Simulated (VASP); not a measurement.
Input:

```
CELL_PARAMETERS angstrom
      0.00000     2.09928     2.00882
      2.08829     0.00000     2.00882
      2.08829     2.09928     0.00000
ATOMIC_POSITIONS crystal
  Ag 0.00000 0.00000 0.00000
```

Method: PBE GGA, VASP's PBE PAW potentials (set 64) (plane waves; VASP). Run with 400 eV cut-off, 14×14×14 Γ-centred mesh, first-order Methfessel-Paxton smearing of 0.10 eV, potentials Ag.

**Question.** Give the stress tensor in GPa (positive for a compressed cell).

**Answer.** 
```
0.63  0.00  0.00
0.00  0.42  0.00
0.00  0.00  1.56
```
The pressure is its mean diagonal, 0.87 GPa.

The compound is Ag in the fcc structure. The cell was not relaxed at this level, and the lattice is strained from cubic to orthorhombic.
